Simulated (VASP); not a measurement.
# MgCdS2 (P1) in VASP: single point with r2SCAN

Aim: the single point of MgCdS2 with r2SCAN.

All numbers are computed with VASP 6.6.1; they aren't measurements. Logs are shortened: lines on timing, memory, paths and dates and some standing lists are left out, and cuts for length are marked.

## 1. The cell of the first run

The typed cell holds 16 atoms: a = 7.566 Å, b = 7.566 Å, c = 5.352 Å, α = 90.00°, β = 90.00°, γ = 90.00°.

## 2. Single point, r2SCAN

POSCAR

```
MgCdS2
1.0
    7.5660285342      0.0000000000      0.0000000000
    0.0000000000      7.5660285342      0.0000000000
    0.0000000000      0.0000000000      5.3524469486
Mg S Cd
4 8 4
Direct
    0.0150707864      0.0156696475      0.0240026667
    0.0132007168      0.4825547490      0.0050393774
    0.4976095428     -0.0150044372     -0.0000196172
    0.4907535021      0.5161164781     -0.0053915527
    0.0033910789      0.0103443966      0.5175135833
    0.2558196802      0.2576986052     -0.0007620814
   -0.0086454868      0.4882084416      0.4890746279
    0.2353398473      0.7524063614      0.0079683181
    0.5100242462     -0.0078095132      0.4719338695
    0.7322814043      0.2657236873     -0.0240478796
    0.5005178057      0.5017028396      0.5164075472
    0.7507324317      0.7484022793     -0.0153215904
    0.2452538993      0.2476338797      0.5055969776
    0.2534452509      0.7530510854      0.4765889367
    0.7534531458      0.2578113460      0.5000212101
    0.7477780416      0.7399501568      0.5058553641
```

INCAR.step1

```
SYSTEM = MgCdS2
PREC = Accurate ; ENCUT = 520
ISMEAR = -1 ; SIGMA = 0.146
LREAL = Auto ; LASPH = .TRUE.
NELM = 80 ; NBANDS = 66
GGA = PE ; ALGO = Normal
EDIFF = 1E-4 ; LWAVE = .TRUE.
LCHARG = .FALSE.
```

INCAR.step2

```
SYSTEM = MgCdS2
PREC = Accurate ; ENCUT = 520
EDIFF = 1E-6 ; ISMEAR = -1
SIGMA = 0.146 ; LREAL = Auto
LASPH = .TRUE. ; NELM = 80
ALGO = Normal ; ISIF = 2
LWAVE = .FALSE. ; LCHARG = .FALSE.
METAGGA = R2SCAN ; LMIXTAU = .TRUE.
NBANDS = 66 ; ISTART = 1
```

KPOINTS

```
regular mesh
0
G
  2 2 2
  0 0 0
```

Potentials or basis: VASP PAW PBE potentials, release 64 (Mg, S, Cd).

Command:

```sh
cat potpaw_PBE.64/Mg/POTCAR potpaw_PBE.64/S/POTCAR potpaw_PBE.64/Cd/POTCAR > POTCAR
cp INCAR.step1 INCAR
mpirun -np 1 vasp_std > vasp.out
cp INCAR.step2 INCAR
mpirun -np 1 vasp_std > vasp.out
```

OUTCAR:

```text
SYSTEM = MgCdS2
   PREC = Accurate
   ENCUT = 520
   EDIFF = 1E-6
   ISMEAR = -1
   LREAL = Auto
   LASPH = .TRUE.
   NELM = 80
   ISIF = 2
   METAGGA = R2SCAN
   ISTART = 1

 ion  position               nearest neighbor table
   1  0.015  0.016  0.024-   6 2.59   8 2.60   5 2.64   5 2.71  12 2.85  10 2.87   2 3.53  13 3.57
                            14 3.62  15 3.71  13 3.72
   2  0.013  0.483  0.005-   6 2.50   7 2.60   8 2.64  10 2.69   7 2.77  12 2.83   1 3.53   4 3.62
                            13 3.66  13 3.66  15 3.71
   3  0.498  0.985  1.000-   9 2.53  12 2.62   8 2.65   6 2.76  10 2.77   9 2.83   4 3.55  14 3.61

   4  0.491  0.516  0.995-  11 2.56   8 2.63  10 2.63  12 2.64   6 2.64  11 2.80   3 3.55  14 3.62
                             2 3.62  16 3.67
   5  0.003  0.010  0.518-  13 2.56   1 2.64  15 2.66   1 2.71  14 2.72  16 2.82
   6  0.256  0.258  0.999-   2 2.50   1 2.59   4 2.64  13 2.64  13 2.71   3 2.76
   7  0.991  0.488  0.489-  15 2.51   2 2.60  13 2.65  16 2.65   2 2.77  14 2.82
   8  0.235  0.752  0.008-  14 2.51   1 2.60   4 2.63   2 2.64   3 2.65  14 2.85
   9  0.510  0.992  0.472-   3 2.53  16 2.63  14 2.65  15 2.73  13 2.79   3 2.83
  10  0.732  0.266  0.976-  15 2.55   4 2.63   2 2.69   3 2.77  15 2.81   1 2.87
  11  0.501  0.502  0.516-   4 2.56  16 2.60  15 2.66  14 2.68  13 2.73   4 2.80
  12  0.751  0.748  0.985-  16 2.56   3 2.62   4 2.64  16 2.79   2 2.83   1 2.85
  13  0.245  0.248  0.506-   5 2.56   6 2.64   7 2.65   6 2.71  11 2.73   9 2.79   1 3.57   2 3.66
                             2 3.66   1 3.72  15 3.72  14 3.75
  14  0.253  0.753  0.477-   8 2.51   9 2.65  11 2.68   5 2.72   7 2.82   8 2.85   3 3.61   1 3.62
                             4 3.62  16 3.74  13 3.75
  15  0.753  0.258  0.500-   7 2.51  10 2.55  11 2.66   5 2.66   9 2.73  10 2.81  16 3.65   1 3.71
                             2 3.71  13 3.72
  16  0.748  0.740  0.506-  12 2.56  11 2.60   9 2.63   7 2.65  12 2.79   5 2.82  15 3.65   4 3.67
                            14 3.74

  LATTYP: Found a simple tetragonal cell.
 ALAT       =     7.5660285342
 C/A-ratio  =     0.7074315044

  Lattice vectors:

 A1 = (   7.5660285342,   0.0000000000,   0.0000000000)
 A2 = (   0.0000000000,   7.5660285342,   0.0000000000)
 A3 = (   0.0000000000,   0.0000000000,   5.3524469486)

Analysis of symmetry for initial positions (statically):
=====================================================================
 Subroutine PRICEL returns:
 Original cell was already a primitive cell.

 Routine SETGRP: Setting up the symmetry group for a
 simple tetragonal supercell.

 Subroutine GETGRP returns: Found  1 space group operations
 (whereof  1 operations were pure point group operations)
 out of a pool of 16 trial point group operations.

The static configuration has the point symmetry C_1 .

Analysis of symmetry for dynamics (positions and initial velocities):
=====================================================================
 Subroutine PRICEL returns:
 Original cell was already a primitive cell.

 Routine SETGRP: Setting up the symmetry group for a
 simple tetragonal supercell.

 Subroutine GETGRP returns: Found  1 space group operations
 (whereof  1 operations were pure point group operations)
 out of a pool of 16 trial point group operations.

The dynamic configuration has the point symmetry C_1 .

 Subroutine INISYM returns: Found  1 space group operations
 (whereof  1 operations are pure point group operations),
 and found     1 'primitive' translations

----------------------------------------------------------------------------------------

                                     Primitive cell

  volume of cell :     306.3997

  direct lattice vectors                    reciprocal lattice vectors
     7.566028534  0.000000000  0.000000000     0.132169737  0.000000000  0.000000000
     0.000000000  7.566028534  0.000000000     0.000000000  0.132169737  0.000000000
     0.000000000  0.000000000  5.352446949     0.000000000  0.000000000  0.186830437

  length of vectors
     7.566028534  7.566028534  5.352446949     0.132169737  0.132169737  0.186830437

  position of ions in fractional coordinates (direct lattice)
     0.015070786  0.015669647  0.024002667
     0.013200717  0.482554749  0.005039377
     0.497609543  0.984995563  0.999980383
     0.490753502  0.516116478  0.994608447
     0.003391079  0.010344397  0.517513583
     0.255819680  0.257698605  0.999237919
[... 8 lines left out ...]
     0.753453146  0.257811346  0.500021210
     0.747778042  0.739950157  0.505855364

  ion indices of the primitive-cell ions
   primitive index   ion index
                 1           1
                 2           2
                 3           3
                 4           4
                 5           5
                 6           6
[... 8 lines left out ...]
                15          15
                16          16

----------------------------------------------------------------------------------------

 KPOINTS: regular mesh

Automatic generation of k-mesh.
 Grid dimensions read from file:
 generate k-points for:    2    2    2

 Generating k-lattice:

  Cartesian coordinates                     Fractional coordinates (reciprocal lattice)
     0.066084868  0.000000000  0.000000000     0.500000000  0.000000000  0.000000000
     0.000000000  0.066084868  0.000000000     0.000000000  0.500000000  0.000000000
     0.000000000  0.000000000  0.093415218     0.000000000  0.000000000  0.500000000

  Length of vectors
     0.066084868  0.066084868  0.093415218

  Shift w.r.t. Gamma in fractional coordinates (k-lattice)
     0.000000000  0.000000000  0.000000000

 Subroutine IBZKPT returns following result:
 ===========================================

 Found      8 irreducible k-points:

 Following reciprocal coordinates:
            Coordinates               Weight
  0.000000  0.000000  0.000000      1.000000
  0.500000  0.000000  0.000000      1.000000
  0.000000  0.500000  0.000000      1.000000
  0.500000  0.500000  0.000000      1.000000
  0.000000  0.000000  0.500000      1.000000
  0.500000  0.000000  0.500000      1.000000
  0.000000  0.500000  0.500000      1.000000
  0.500000  0.500000  0.500000      1.000000
   k-points           NKPTS =      8   k-points in BZ     NKDIM =      8   number of bands    NBANDS=     66
   number of dos      NEDOS =    301   number of ions     NIONS =     16
   total plane-waves  NPLWV = 125440
   dimension x,y,z NGX =    56 NGY =   56 NGZ =   40
   dimension x,y,z NGXF=   112 NGYF=  112 NGZF=   80
   ions per type =               4   8   4
   NGX,Y,Z   is equivalent  to a cutoff of  12.30, 12.30, 12.42 a.u.
   NGXF,Y,Z  is equivalent  to a cutoff of  24.61, 24.61, 24.85 a.u.
 SYSTEM =  MgCdS2
   PREC   = accura    normal or accurate (medium, high low for compatibility)
   ISTART =      1    job   : 0-new  1-cont  2-samecut
   ICHARG =      0    charge: 1-file 2-atom 10-const
   ISPIN  =      1    spin polarized calculation?
   LNONCOLLINEAR =      F non collinear calculations
   LSORBIT =      F    spin-orbit coupling
   LASPH  =      T    aspherical Exc in radial PAW
   ENCUT  =  520.0 eV  38.22 Ry    6.18 a.u.  14.07 14.07  9.95*2*pi/ulx,y,z
   NELM   =     80;   NELMIN=  2; NELMDL=  0     # of ELM steps
   EDIFF  = 0.1E-05   stopping-criterion for ELM
   LREAL  =      T    real-space projection
   EDIFFG = 0.1E-04   stopping-criterion for IOM
   NSW    =      0    number of steps for IOM
   IBRION =     -1    ionic relax: 0-MD 1-quasi-New 2-CG
   NFREE  =      0    steps in history (QN), initial steepest desc. (CG)
   ISIF   =      2    stress and relaxation
   ISYM   =      2    0-nonsym 1-usesym 2-fastsym
   POTIM  = 0.5000    time-step for ionic-motion
   TEBEG  =    0.0;   TEEND  =   0.0 temperature during run
   PSTRESS=    0.0 pullay stress
   NELECT =     104.0000    total number of electrons
   NUPDOWN=      -1.0000    fix difference up-down
   EMIN   =  10.00;   EMAX   =-10.00  energy-range for DOS
   EFERMI =   0.00;   METHOD = LEGACY
   ISMEAR =    -1;   SIGMA  =   0.15  broadening in eV -4-tet -1-fermi 0-gaus
   EFERMI_NEDOS =   21; number of points for ismear=-14 and -15
   IALGO  =     38    algorithm
   IMIX   =      4    mixing-type and parameters
     AMIX     =   0.40;   BMIX     =  1.00
     AMIX_MAG =   1.60;   BMIX_MAG =  1.00
  volume/ion in A,a.u.               =      19.15       129.23
  Fermi-wavevector in a.u.,A,eV,Ry     =   1.141975  2.158019 17.743444  1.304106
  Thomas-Fermi vector in A             =   2.278674
   LORBIT       =      0    0 simple, 1 ext, 2 COOP (PROOUT), +10 PAW based schemes
   METAGGA = R2SCAN    functional components
   LHFCALC =     F    Hartree Fock is set to
   AEXX    =    0.0000 exact exchange contribution
   IVDW    =     0    specifies the selected vdW correction
   LEPSILON=     F    determine dielectric tensor
   LRPA    =     F    only Hartree local field effects (RPA)
 non-spin polarized calculation
  energy-cutoff  :      520.00
  volume of cell :      306.40
 maximum number of plane-waves:      8340
   NGX = 29   NGY = 29   NGZ = 19

 number of electron     104.0000004 magnetization

 Free energy of the ion-electron system (eV)
  ---------------------------------------------------
  ext. energy  EPLUGINS =         0.00000000
  ---------------------------------------------------
  free energy    TOTEN  =      -178.88394219 eV

  energy without entropy =     -178.84072113  energy(sigma->0) =     -178.86233166

 E-fermi :   3.9818     XC(G=0): -10.5084

 val. band max:        3.4620946232   @ k =   0.5000   0.5000   0.5000
 cond. band min:       4.2555936288   @ k =   0.0000   0.0000   0.0000
 fundamental gap:      0.7934990055
 Fermi energy:         3.9817955125

 k-point     1 :       0.0000    0.0000    0.0000
  band No.  band energies     occupation
      1     -10.2527      2.00000
      2      -9.3868      2.00000
      3      -9.3087      2.00000
      4      -9.1723      2.00000
      5      -9.0639      2.00000
      6      -9.0117      2.00000
[... 56 lines left out ...]
     63       8.8632      0.00000
     64       9.9336      0.00000

 k-point     2 :       0.5000    0.0000    0.0000
  band No.  band energies     occupation
      1     -10.0072      2.00000
      2      -9.7493      2.00000
      3      -9.3323      2.00000
      4      -9.1387      2.00000
      5      -9.0624      2.00000
      6      -9.0166      2.00000
[... 56 lines left out ...]
     63       9.7784      0.00000
     64       9.8166      0.00000

 k-point     3 :       0.0000    0.5000    0.0000
  band No.  band energies     occupation
      1      -9.9368      2.00000
      2      -9.8622      2.00000
      3      -9.2058      2.00000
      4      -9.1612      2.00000
      5      -9.1049      2.00000
      6      -9.0516      2.00000
[... 324 lines left out ...]
     63       9.2065      0.00000
     64       9.2853      0.00000

 k-point     8 :       0.5000    0.5000    0.5000
  band No.  band energies     occupation
      1      -9.3926      2.00000
      2      -9.3352      2.00000
      3      -9.3139      2.00000
      4      -9.2117      2.00000
      5      -9.1963      2.00000
      6      -9.1057      2.00000
[... 56 lines left out ...]
     63       9.9277      0.00000
     64      10.0503      0.00000
 [bands above 64 left out]

------------------------ aborting loop because EDIFF is reached ----------------------------------------

  FORCE on cell =-STRESS in cart. coord.  units (eV):
  Direction    XX          YY          ZZ          XY          YZ          ZX
  --------------------------------------------------------------------------------------
  -------------------------------------------------------------------------------------
  Total        2.5668396      3.1195387      1.5298708      0.3322970     -0.0407517      0.0454405
  in kB       13.4221159     16.3122041      7.9997611      1.7375957     -0.2130926      0.2376102
  external PRESSURE =      12.5780270 kB  Pullay stress =       0.0000000 kB

 VOLUME and BASIS-vectors are now :
 -----------------------------------------------------------------------------
  energy-cutoff  :      520.00
  volume of cell :      306.40
      direct lattice vectors                 reciprocal lattice vectors
     7.566028534  0.000000000  0.000000000     0.132169737  0.000000000  0.000000000
     0.000000000  7.566028534  0.000000000     0.000000000  0.132169737  0.000000000
     0.000000000  0.000000000  5.352446949     0.000000000  0.000000000  0.186830437

 POSITION                                       TOTAL-FORCE (eV/Angst)
 -----------------------------------------------------------------------------------
      0.11403      0.11856      0.12847        -0.592533     -0.171367     -0.211494
      0.09988      3.65102      0.02697        -0.677898      0.344698     -0.158112
      3.76493      7.45250      5.35234         0.410523      0.297923     -0.220322
      3.71306      3.90495      5.32359         0.418279     -0.213854      0.144721
      0.02566      0.07827      2.76996         0.057584     -0.573881     -0.267172
      1.93554      1.94976      5.34837        -0.040144     -0.324392      0.150047
[... 8 lines left out ...]
      5.70065      1.95061      2.67634        -0.538627     -0.559912     -0.432334
      5.65771      5.59848      2.70756         0.326018      0.282019     -0.376656
 -----------------------------------------------------------------------------------
    total drift:                               -0.005604     -0.003776      0.003234

  FREE ENERGIE OF THE ION-ELECTRON SYSTEM (eV)
  ---------------------------------------------------
  free  energy   TOTEN  =      -178.8839421855 eV

  energy  without entropy=     -178.8407211262  energy(sigma->0) =     -178.86233166
```

It took 4.6 min on 1 thread of Intel Xeon 6975P-C (Granite Rapids), shared host; peak memory 0.41 GiB.

Results:

* Free energy: -178.8839 eV
* Pressure: 1.3 GPa
* Largest force: 1.158 eV/Å
* Band gap on the k mesh: 0.79 eV (least direct gap 0.96 eV)

Forces in eV/Å, atoms in the order of the input:
```
Mg  -0.593 -0.171 -0.211
Mg  -0.678  0.345 -0.158
Mg   0.411  0.298 -0.220
Mg   0.418 -0.214  0.145
S    0.058 -0.574 -0.267
S   -0.040 -0.324  0.150
S    0.699  0.832 -0.007
S    0.215  0.007 -0.855
S   -0.275  0.316  0.415
S    0.440 -0.487  0.954
S   -0.834 -0.028 -0.462
S   -0.017  0.278  0.676
Cd   0.568  0.094 -0.100
Cd  -0.160 -0.094  0.751
Cd  -0.539 -0.560 -0.432
Cd   0.326  0.282 -0.377
```

Caveat: the k points lie up to 0.59 Å⁻¹ apart; the atoms stand as in a frame of molecular dynamics; semilocal functionals underestimate gaps, and a narrow one can read as zero; the PAW data sets were made with another functional, which shifts forces and pressure a little. A k mesh can miss the band edges.
